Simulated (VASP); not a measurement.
OSZICAR of a VASP run on Hf$_{3}$N$_{4}$ (space group I-43d):

File OSZICAR:
```
       N       E                     dE             d eps       ncg     rms          rms(c)
DAV:   1     0.606572593186E+03    0.60657E+03   -0.60423E+04  1200   0.186E+03
DAV:   2    -0.126546835486E+03   -0.73312E+03   -0.70811E+03  1496   0.461E+02
DAV:   3    -0.174573438884E+03   -0.48027E+02   -0.47681E+02  1400   0.103E+02
DAV:   4    -0.175559721356E+03   -0.98628E+00   -0.98178E+00  1416   0.162E+01
DAV:   5    -0.175584636334E+03   -0.24915E-01   -0.24884E-01  1440   0.215E+00    0.116E+02
DAV:   6    -0.149249601814E+03    0.26335E+02   -0.17091E+02  1388   0.408E+01    0.997E+01
DAV:   7    -0.148542155998E+03    0.70745E+00   -0.11199E+01  1368   0.136E+01    0.654E+01
DAV:   8    -0.148452898569E+03    0.89257E-01   -0.98823E-01  1336   0.517E+00    0.212E+01
DAV:   9    -0.148370633381E+03    0.82265E-01   -0.37325E-01  1416   0.239E+00    0.500E+00
DAV:  10    -0.148369295464E+03    0.13379E-02   -0.10148E-02  1432   0.523E-01    0.757E-01
DAV:  11    -0.148369132026E+03    0.16344E-03   -0.31612E-03  1408   0.207E-01    0.149E-01
DAV:  12    -0.148369110247E+03    0.21778E-04   -0.24220E-04  1392   0.670E-02    0.146E-01
DAV:  13    -0.148369108412E+03    0.18355E-05   -0.13111E-05  1448   0.179E-02    0.636E-03
DAV:  14    -0.148369108394E+03    0.18010E-07   -0.10181E-06   912   0.432E-03
   1 F= -.14836911E+03 E0= -.14836911E+03  d E =-.603241E-18
```

Problem. Which electronic solver shows in the log?

Solution. It is blocked Davidson (ALGO = Normal, or the opening steps of other solvers). The INCAR had ALGO = Normal.

Problem. Can the final energy be trusted as converged?

Solution. Self-consistency was reached. It stopped with EDIFF = 1E-6, NELM = 100 (PBE GGA, plane waves, VASP's PBE PAW potentials (set 64)).

The structure comes from a computed database's Hf3N4 entry, with the cell scaled. It was not relaxed at this level and is stretched (pressure about -12 GPa). The run is one of a series of settings (ENCUT = 600 against the base run), some of them coarse on purpose.
